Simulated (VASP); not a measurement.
Method: PBE GGA, VASP's PBE PAW potentials (set 64) (plane waves; VASP).

The input files of a VASP run:

### INCAR
```
SYSTEM  =  CsBr
PREC  =  Accurate; ENCUT  =  500; LREAL  =  .FALSE.
LASPH  =  .TRUE.
EDIFF  =  1E-6; NELM  =  100; ALGO  =  Normal
LMAXMIX  =  4
ISMEAR  =  0; SIGMA  =  0.05
GGA  =  PE
IBRION  =  2; NSW  =  40; ISIF  =  3
EDIFFG  =  -0.02; PSTRESS  =  450
LWAVE  =  .FALSE.; LCHARG  =  .FALSE.
```

**KPOINTS**
```
Automatic mesh
0
Gamma
7 7 7
0 0 0
```

File POSCAR:
```
CsBr
1
    3.6309399304     0.0000000000     0.0000000000
    0.0000000000     3.6309399304     0.0000000000
    0.0000000000     0.0000000000     3.6309399304
Cs Br
1 1
Direct
  0.0000000000   0.0000000000   0.0000000000
  0.5000000000   0.5000000000   0.5000000000
```

POTCAR, in this order: Cs_sv Br (PBE.64 set). Program: vasp_std.

Energy and stress use the plane-wave basis of the starting cell. Unless said otherwise, spin-orbit coupling is left out, though it shifts the bands of the heavy elements here.

Question: Predict the energy per atom (σ→0), volume per atom, band gap (on the k-mesh).

Answer: 
```
Property                           Value
------------------------  --------------
energy per atom (σ→0)     -1.509 eV/atom
band gap (on the k-mesh)         2.57 eV
volume per atom            21.65 Å³/atom
```

**OSZICAR**
```
...
   4 F= 0.91470867E+01 E0= 0.91470867E+01  d E =-.229575E+00
       N       E                     dE             d eps       ncg     rms          rms(c)
DAV:   1    -0.301728582090E+01    0.23948E-01   -0.60179E-03   508   0.542E-01    0.849E-02
DAV:   2    -0.301706998032E+01    0.21584E-03   -0.25436E-04   484   0.114E-01    0.409E-02
DAV:   3    -0.301700463616E+01    0.65344E-04   -0.19839E-04   504   0.932E-02    0.141E-02
DAV:   4    -0.301700588849E+01   -0.12523E-05   -0.31985E-06   508   0.140E-02    0.497E-03
DAV:   5    -0.301700633647E+01   -0.44798E-06   -0.60077E-07   268   0.587E-03
   5 F= 0.91470154E+01 E0= 0.91470154E+01  d E =-.229647E+00
```

The compound is CsBr in the CsCl type structure. This run relaxes it under an external pressure of 45 GPa. Symmetry was kept, so distortions that lower it aren't found.
